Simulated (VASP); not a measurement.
Given:

```
CELL_PARAMETERS angstrom
      1.82839    -3.16686     0.00000
      1.82839     3.16686     0.00000
      0.00000     0.00000     5.64381
ATOMIC_POSITIONS crystal
  Y  0.35384 0.68718 0.25000
  Y  0.66667 0.33333 0.75000
```

All values below come from PBE GGA, VASP's PBE PAW potentials (set 64) (plane waves; VASP). Settings: 480 eV cut-off, 10×10×6 Γ-centred mesh, first-order Methfessel-Paxton smearing of 0.10 eV, potentials Y_sv.

### Question
Give the force on each atom (eV/Å).

### Answer

```json
[
 {"atom": "Y1", "Fx": "-0.107", "Fy": "-0.009", "Fz": "0.000"},
 {"atom": "Y2", "Fx": "0.107", "Fy": "0.009", "Fz": "0.000"}
]
```

### Question
Give the stress tensor in GPa (positive for a compressed cell).

### Answer

```
 0.02   0.29   0.00
 0.29  -0.01   0.00
 0.00   0.00   0.07
```
The pressure is its mean diagonal, 0.02 GPa.

The compound is Y in the hcp structure. This cell was strained or had an atom moved on purpose.
